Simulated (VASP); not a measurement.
# BaFeO3 (Pm-3m) in VASP: single point with PBE0

Aim: the single point of BaFeO3 with PBE0.

All numbers are computed with VASP 6.6.1; they aren't measurements. Logs are shortened: lines on timing, memory, paths and dates and some standing lists are left out, and cuts for length are marked.

### Step 1. The cell of the first run

It takes space group Pm-3m (No. 221, cubic). Conventional cell: a = 3.999 Å, b = 3.999 Å, c = 3.999 Å, α = 90.00°, β = 90.00°, γ = 90.00°. Within 3.7 Å of Ba (site symmetry m-3m) lie 12 O at 2.83 Å and 8 Fe at 3.46 Å. Within 2.6 Å of Fe (site symmetry m-3m) lie 6 O at 2.00 Å. Within 2.6 Å of O (site symmetry 4/mmm) lie 2 Fe at 2.00 Å.

### Step 2. Single point, PBE0, collinear spin, ferromagnetic start

The input, POSCAR:

```
BaFeO3
1.0
    3.9992282100      0.0000000000      0.0000000000
    0.0000000000      3.9992282100      0.0000000000
    0.0000000000      0.0000000000      3.9992282100
Ba Fe O
1 1 3
Direct
    0.5000000000      0.5000000000      0.5000000000
    0.0000000000      0.0000000000      0.0000000000
    0.0000000000      0.0000000000      0.5000000000
    0.5000000000      0.0000000000      0.0000000000
    0.0000000000      0.5000000000      0.0000000000
```

The input, INCAR.step1:

```
PREC = Accurate ; ENCUT = 520
EDIFF = 1E-5 ; ISMEAR = -1
SIGMA = 0.055 ; LREAL = F
LASPH = T ; NELM = 150
ALGO = Normal ; ISIF = 2
LWAVE = T ; LCHARG = F
ISPIN = 2 ; MAGMOM = 0 3.65 0 0 0
LORBIT = 11 ; LMAXMIX = 4
GGA = PE ; ISYM = 0
NBANDS = 30
```

The input, INCAR.step2:

```
PREC = Accurate ; ENCUT = 520
EDIFF = 1E-6 ; ISMEAR = -1
SIGMA = 0.055 ; LREAL = F
LASPH = T ; NELM = 150
ALGO = Normal ; ISIF = 2
LWAVE = F ; LCHARG = F
ISPIN = 2 ; MAGMOM = 0 3.65 0 0 0
LORBIT = 11 ; LMAXMIX = 4
GGA = PE ; LHFCALC = T
AEXX = 0.25 ; PRECFOCK = Fast
ISTART = 1 ; ISYM = 0
NBANDS = 30
```

The input, KPOINTS:

```
Automatic mesh
0
Gamma
  3 3 3
```

Potentials or basis: VASP PAW PBE potentials, release 64 (Ba_sv, Fe, O).

Command:

```bash
$ cat potpaw_PBE.64/Ba_sv/POTCAR potpaw_PBE.64/Fe/POTCAR potpaw_PBE.64/O/POTCAR > POTCAR
$ cp INCAR.step1 INCAR
$ mpirun -np 1 vasp_std > vasp.out
$ cp INCAR.step2 INCAR
$ mpirun -np 1 vasp_std > vasp.out
```

OUTCAR:

```text
PREC = Accurate
   ENCUT = 520
   EDIFF = 1E-6
   ISMEAR = -1
   LREAL = F
   LASPH = T
   NELM = 150
   ISIF = 2
   ISPIN = 2
   LORBIT = 11
   GGA = PE
   LHFCALC = T
   AEXX = 0.25
   PRECFOCK = Fast
   ISTART = 1
   ISYM = 0

 ion  position               nearest neighbor table
   1  0.500  0.500  0.500-   3 2.83   4 2.83   5 2.83   4 2.83   5 2.83   3 2.83   4 2.83   4 2.83
                             3 2.83   5 2.83   5 2.83   3 2.83   2 3.46   2 3.46   2 3.46   2 3.46
   2  0.000  0.000  0.000-   3 2.00   4 2.00   5 2.00   3 2.00   5 2.00   4 2.00   1 3.46   1 3.46
                             1 3.46   1 3.46   1 3.46   1 3.46   1 3.46   1 3.46
   3  0.000  0.000  0.500-   2 2.00   2 2.00   1 2.83   1 2.83   1 2.83   1 2.83
   4  0.500  0.000  0.000-   2 2.00   2 2.00   1 2.83   1 2.83   1 2.83   1 2.83
   5  0.000  0.500  0.000-   2 2.00   2 2.00   1 2.83   1 2.83   1 2.83   1 2.83

IMPORTANT INFORMATION: All symmetrisations will be switched off!
NOSYMM: (Re-)initialisation of all symmetry stuff for point group C_1.

----------------------------------------------------------------------------------------

                                     Primitive cell

  volume of cell :      63.9630

  direct lattice vectors                    reciprocal lattice vectors
     3.999228210  0.000000000  0.000000000     0.250048246  0.000000000  0.000000000
     0.000000000  3.999228210  0.000000000     0.000000000  0.250048246  0.000000000
     0.000000000  0.000000000  3.999228210     0.000000000  0.000000000  0.250048246

  length of vectors
     3.999228210  3.999228210  3.999228210     0.250048246  0.250048246  0.250048246

  position of ions in fractional coordinates (direct lattice)
     0.500000000  0.500000000  0.500000000
     0.000000000  0.000000000  0.000000000
     0.000000000  0.000000000  0.500000000
     0.500000000  0.000000000  0.000000000
     0.000000000  0.500000000  0.000000000

  ion indices of the primitive-cell ions
   primitive index   ion index
                 1           1
                 2           2
                 3           3
                 4           4
                 5           5

----------------------------------------------------------------------------------------

 KPOINTS: Automatic mesh

Automatic generation of k-mesh.
 Grid dimensions read from file:
 generate k-points for:    3    3    3

 Generating k-lattice:

  Cartesian coordinates                     Fractional coordinates (reciprocal lattice)
     0.083349415  0.000000000  0.000000000     0.333333333  0.000000000  0.000000000
     0.000000000  0.083349415  0.000000000     0.000000000  0.333333333  0.000000000
     0.000000000  0.000000000  0.083349415     0.000000000  0.000000000  0.333333333

  Length of vectors
     0.083349415  0.083349415  0.083349415

  Shift w.r.t. Gamma in fractional coordinates (k-lattice)
     0.000000000  0.000000000  0.000000000

 Subroutine IBZKPT returns following result:
 ===========================================

 Found     14 irreducible k-points:

 Following reciprocal coordinates:
            Coordinates               Weight
  0.000000  0.000000  0.000000      1.000000
  0.333333  0.000000  0.000000      2.000000
  0.000000  0.333333  0.000000      2.000000
  0.000000  0.000000  0.333333      2.000000
  0.333333  0.333333  0.000000      2.000000
  0.000000  0.333333  0.333333      2.000000
  0.333333  0.000000  0.333333      2.000000
 -0.333333  0.333333  0.000000      2.000000
 -0.333333  0.000000  0.333333      2.000000
  0.000000 -0.333333  0.333333      2.000000
  0.333333  0.333333  0.333333      2.000000
 -0.333333  0.333333  0.333333      2.000000
 -0.333333 -0.333333  0.333333      2.000000
  0.333333 -0.333333  0.333333      2.000000
   k-points           NKPTS =     14   k-points in BZ     NKDIM =     27   number of bands    NBANDS=     30
   number of dos      NEDOS =    301   number of ions     NIONS =      5
   total plane-waves  NPLWV =  27000
   dimension x,y,z NGX =    30 NGY =   30 NGZ =   30
   dimension x,y,z NGXF=    60 NGYF=   60 NGZF=   60
   ions per type =               1   1   3
   NGX,Y,Z   is equivalent  to a cutoff of  12.47, 12.47, 12.47 a.u.
   NGXF,Y,Z  is equivalent  to a cutoff of  24.94, 24.94, 24.94 a.u.
 SYSTEM =  unknown system
   PREC   = accura    normal or accurate (medium, high low for compatibility)
   ISTART =      1    job   : 0-new  1-cont  2-samecut
   ICHARG =      0    charge: 1-file 2-atom 10-const
   ISPIN  =      2    spin polarized calculation?
   LNONCOLLINEAR =      F non collinear calculations
   LSORBIT =      F    spin-orbit coupling
   LASPH  =      T    aspherical Exc in radial PAW
   ENCUT  =  520.0 eV  38.22 Ry    6.18 a.u.   7.44  7.44  7.44*2*pi/ulx,y,z
   NELM   =    150;   NELMIN=  2; NELMDL=  0     # of ELM steps
   EDIFF  = 0.1E-05   stopping-criterion for ELM
   LREAL  =      F    real-space projection
   EDIFFG = 0.1E-04   stopping-criterion for IOM
   NSW    =      0    number of steps for IOM
   IBRION =     -1    ionic relax: 0-MD 1-quasi-New 2-CG
   NFREE  =      0    steps in history (QN), initial steepest desc. (CG)
   ISIF   =      2    stress and relaxation
   ISYM   =      0    0-nonsym 1-usesym 2-fastsym
   POTIM  = 0.5000    time-step for ionic-motion
   TEBEG  =    0.0;   TEEND  =   0.0 temperature during run
   PSTRESS=    0.0 pullay stress
   NELECT =      36.0000    total number of electrons
   NUPDOWN=      -1.0000    fix difference up-down
   EMIN   =  10.00;   EMAX   =-10.00  energy-range for DOS
   EFERMI =   0.00;   METHOD = LEGACY
   ISMEAR =    -1;   SIGMA  =   0.06  broadening in eV -4-tet -1-fermi 0-gaus
   EFERMI_NEDOS =   21; number of points for ismear=-14 and -15
   IALGO  =     38    algorithm
   IMIX   =      1    mixing-type and parameters
     AMIX     =   0.40;   BMIX     =  1.00
     AMIX_MAG =   1.60;   BMIX_MAG =  1.00
  volume/ion in A,a.u.               =      12.79        86.33
  Fermi-wavevector in a.u.,A,eV,Ry     =   1.351656  2.554259 24.857486  1.826974
  Thomas-Fermi vector in A             =   2.479060
   LORBIT       =     11    0 simple, 1 ext, 2 COOP (PROOUT), +10 PAW based schemes
   GGA     = PE    functional components
   LHFCALC =     T    Hartree Fock is set to
   PRECFOCK=fast      Normal, Fast or Accurate (Low or Medium for compatibility)
   ENCUT4O =  -1.0   cutoff for four orbital integrals eV
   NKREDX  =     1    reduce k-point grid by
   NKREDY  =     1    reduce k-point grid by
   NKREDZ  =     1    reduce k-point grid by
   AEXX    =    0.2500 exact exchange contribution
   HFSCREEN=    0.0000 screening length (either q_TF or 0.3 A-1)
   HFSCREENC=   0.0000 screening length for correlation (either q_TF or 0.3 A-1)
   ENCUTFOCK=  -1.0 apply spherical cutoff to Coloumb kernel
   IVDW    =     0    specifies the selected vdW correction
   LEPSILON=     F    determine dielectric tensor
   LRPA    =     F    only Hartree local field effects (RPA)
 spin polarized calculation
  energy-cutoff  :      520.00
  volume of cell :       63.96
 maximum number of plane-waves:      1743
 NGX is ok and might be reduce to    30
  NGX = 16; NGY = 16; NGZ = 16

 number of electron      35.9999994 magnetization       3.9255716

 Free energy of the ion-electron system (eV)
  ---------------------------------------------------
  ext. energy  EPLUGINS =         0.00000000
  ---------------------------------------------------
  free energy    TOTEN  =       -46.93348946 eV

  energy without entropy =      -46.93344908  energy(sigma->0) =      -46.93346927

 E-fermi :   3.1271     XC(G=0):  -8.7791

 val. band max:        2.7536394580   @ k =   0.0000   0.0000   0.0000
 cond. band min:       3.5574642987   @ k =   0.0000   0.0000   0.3333
 fundamental gap:      0.8038248408
 Fermi energy:         3.1271084691

 spin component 1

 k-point     1 :       0.0000    0.0000    0.0000
  band No.  band energies     occupation
      1     -24.8186      1.00000
      2     -17.7544      1.00000
      3     -16.7437      1.00000
      4     -16.7386      1.00000
      5      -9.0080      1.00000
      6      -9.0065      1.00000
[... 22 lines left out ...]
     29      20.4166      0.00000
     30      20.4201      0.00000
[... 397 lines left out ...]
 k-point    14 :       0.3333   -0.3333    0.3333
  band No.  band energies     occupation
      1     -24.5552      1.00000
      2     -17.2879      1.00000
      3     -16.8641      1.00000
      4     -16.8584      1.00000
      5      -9.4665      1.00000
      6      -9.4658      1.00000
[... 22 lines left out ...]
     29      17.8662      0.00000
     30      19.0536      0.00000
 Fermi energy:         3.1271084691

 spin component 2

 k-point     1 :       0.0000    0.0000    0.0000
  band No.  band energies     occupation
      1     -24.8076      1.00000
      2     -17.6980      1.00000
      3     -16.6206      1.00000
      4     -16.6185      1.00000
      5      -8.9827      1.00000
      6      -8.9815      1.00000
[... 22 lines left out ...]
     29      20.6708      0.00000
     30      20.6731      0.00000
[... 398 lines left out ...]
  band No.  band energies     occupation
      1     -24.5464      1.00000
      2     -17.2417      1.00000
      3     -16.8026      1.00000
      4     -16.8013      1.00000
      5      -9.3721      1.00000
      6      -9.3715      1.00000
[... 22 lines left out ...]
     29      18.0285      0.00000
     30      19.6189      0.00000

------------------------ aborting loop because EDIFF is reached ----------------------------------------

  FORCE on cell =-STRESS in cart. coord.  units (eV):
  Direction    XX          YY          ZZ          XY          YZ          ZX
  --------------------------------------------------------------------------------------
  -------------------------------------------------------------------------------------
  Total       -2.0509700     -2.0497787     -2.0322175      0.0000021      0.0000187     -0.0089257
  in kB      -51.3737584    -51.3439169    -50.9040349      0.0000516      0.0004684     -0.2235750
  external PRESSURE =     -51.2072367 kB  Pullay stress =       0.0000000 kB

 VOLUME and BASIS-vectors are now :
 -----------------------------------------------------------------------------
  energy-cutoff  :      520.00
  volume of cell :       63.96
      direct lattice vectors                 reciprocal lattice vectors
     3.999228210  0.000000000  0.000000000     0.250048246  0.000000000  0.000000000
     0.000000000  3.999228210  0.000000000     0.000000000  0.250048246  0.000000000
     0.000000000  0.000000000  3.999228210     0.000000000  0.000000000  0.250048246

 POSITION                                       TOTAL-FORCE (eV/Angst)
 -----------------------------------------------------------------------------------
      1.99961      1.99961      1.99961         0.000002     -0.000000     -0.000001
      0.00000      0.00000      0.00000        -0.000001      0.000001     -0.000000
      0.00000      0.00000      1.99961         0.000002     -0.000001      0.000000
      1.99961      0.00000      0.00000        -0.000002      0.000000     -0.000003
      0.00000      1.99961      0.00000        -0.000001      0.000000      0.000003
 -----------------------------------------------------------------------------------
    total drift:                               -0.000006      0.000002      0.000001

  FREE ENERGIE OF THE ION-ELECTRON SYSTEM (eV)
  ---------------------------------------------------
  free  energy   TOTEN  =       -46.9334894566 eV

  energy  without entropy=      -46.9334490754  energy(sigma->0) =      -46.93346927

 total charge

# of ion       s       p       d       tot
------------------------------------------
    1        2.003   5.657   0.280   7.940
    2        0.406   0.590   5.696   6.691
    3        1.572   3.424   0.000   4.996
    4        1.572   3.422   0.000   4.994
    5        1.572   3.422   0.000   4.994
--------------------------------------------------
tot          7.124  16.514   5.976  29.615

 magnetization (x)

# of ion       s       p       d       tot
------------------------------------------
    1        0.001   0.005   0.001   0.007
    2        0.046   0.017   3.731   3.794
    3        0.011  -0.008   0.000   0.004
    4        0.011  -0.003   0.000   0.008
    5        0.011  -0.003   0.000   0.008
--------------------------------------------------
tot          0.081   0.007   3.732   3.820
```

Run time: 12 min. Hardware: 1 thread of Intel Xeon 6975P-C (Granite Rapids), shared host; peak memory 0.24 GiB.

Results:

```yaml
Free_energy: -46.9335 eV
Pressure: -5.1 GPa
Net_moment: 3.93 μB per cell
Site_moments: Ba +0.01; Fe +3.79; O +0.00, +0.01 (each value once) μB
Valence_electrons_inside_the_program's_atomic_spheres: Ba 7.94; Fe 6.69; O 5.00, 4.99 (each value once)
```

Caveat: the k points lie up to 0.52 Å⁻¹ apart; the PAW data sets were made with another functional, which shifts forces and pressure a little; spin-orbit coupling is left out, which moves the levels of the heavy elements; a cell with one magnetic atom can't hold antiferromagnetic order, which such compounds often take.
